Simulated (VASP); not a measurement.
All values below come from LDA (Ceperley-Alder, Perdew-Zunger), VASP's LDA PAW potentials (set 64) (plane waves; VASP). Each cell was relaxed at this level, without spin-orbit coupling.

### Question
Which of these comes out without a gap?
(A) Li2Se, Fm-3m (225)
(B) Ag, Fm-3m (225)
(C) KMgF3, Pm-3m (221)
(D) GaN, P6_3mc (186)

### Answer
B, Ag, Fm-3m (225). The others have gaps of 7.49 eV (KMgF3, Pm-3m (221)), 2.11 eV (GaN, P6_3mc (186)), 2.74 eV (Li2Se, Fm-3m (225)).
